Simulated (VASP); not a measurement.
Shape and ions are relaxed at each volume.

Consider the following.

```xyz
4
Lattice="1.8170 -3.1471 0.0000 1.8170 3.1471 0.0000 0.0000 0.0000 5.4675" Properties=species:S:1:pos:R:3 pbc="T T T"
Mn     0.0000     0.0000     2.7338
Mn     0.0000     0.0000     0.0000
As     1.8170     1.0490     1.3669
As     1.8170    -1.0490     4.1006
```
Starting moments (μB, in the order of the record's atoms Mn Mn As As): 2.8 2.8 -0.1 -0.1.

These are PW91 GGA, VASP's PBE PAW potentials (set 64) (plane waves; VASP) values and carry that method's errors. Numerical set-up: 520 eV cut-off, 10×10×6 Γ-centred mesh, first-order Methfessel-Paxton smearing of 0.10 eV, potentials Mn_pv As.

**Question.** Give the energy at these volumes per atom, relative to the lowest: 14.85, 15.32, 15.79, 16.27, 16.74 Å³.

**Answer.** 11.5, 1.4, 0.0, 5.7, 16.7 meV/atom. A third-order Birch-Murnaghan fit gives B0 = 83.8 GPa and B0′ = 7.2.

The compound is MnAs in the NiAs type structure. It was relaxed first, which changed the volume by -8 %.
